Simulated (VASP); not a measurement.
Level of theory: PBE GGA, VASP's PBE PAW potentials (set 64) (plane waves; VASP).

VASP ran on this input.

INCAR:
```
SYSTEM = TlCl
PREC = Accurate
ENCUT = 500
EDIFF = 1E-6
NELM = 100
ALGO = Normal
LREAL = .FALSE.
LASPH = .TRUE.
ISMEAR = 0
SIGMA = 0.05
GGA = PE
LMAXMIX = 4
LWAVE = .FALSE.
LCHARG = .FALSE.
IBRION = 2
ISIF = 3
NSW = 40
EDIFFG = -0.02
PSTRESS = 50
```

### KPOINTS
```
Regular mesh
0
gamma
7 7 7
```

**POSCAR**
```
TlCl
1
    3.7049825484     0.0000000000     0.0000000000
    0.0000000000     3.7049825484     0.0000000000
   -0.0000000000     0.0000000000     3.7049825484
Tl Cl
1 1
Direct
  0.0000000000   0.0000000000   0.0000000000
  0.5000000000   0.5000000000   0.5000000000
```

POTCAR, in this order: Tl_d Cl (PBE.64 set). Program: vasp_std.

Task: What does the run give for the energy per atom (σ→0)?

Result: 
```
Property                       Result
---------------------  --------------
energy per atom (σ→0)  -2.951 eV/atom
pressure                     4.95 GPa
```

File OSZICAR:
```
...
DAV:   6    -0.592274812522E+01    0.31318E+00   -0.63460E-01   626   0.502E+00    0.256E+00
DAV:   7    -0.590290782409E+01    0.19840E-01   -0.12851E-01   608   0.203E+00    0.143E+00
DAV:   8    -0.590267659513E+01    0.23123E-03   -0.16404E-02   614   0.108E+00    0.199E-01
DAV:   9    -0.590234926646E+01    0.32733E-03   -0.12371E-03   656   0.247E-01    0.801E-02
DAV:  10    -0.590246965921E+01   -0.12039E-03   -0.42985E-04   578   0.133E-01    0.232E-02
DAV:  11    -0.590246533226E+01    0.43270E-05   -0.38158E-05   632   0.520E-02    0.883E-03
DAV:  12    -0.590246592011E+01   -0.58785E-06   -0.29153E-06   602   0.145E-02
   1 F= -.43153161E+01 E0= -.43153161E+01  d E =-.431532E+01
```

The compound is TlCl in the CsCl type structure. It was relaxed first under an external pressure of 5 GPa. F and E0 in the last line of OSZICAR include the pressure–volume term, so they are enthalpies; the energy per atom in the table leaves it out.
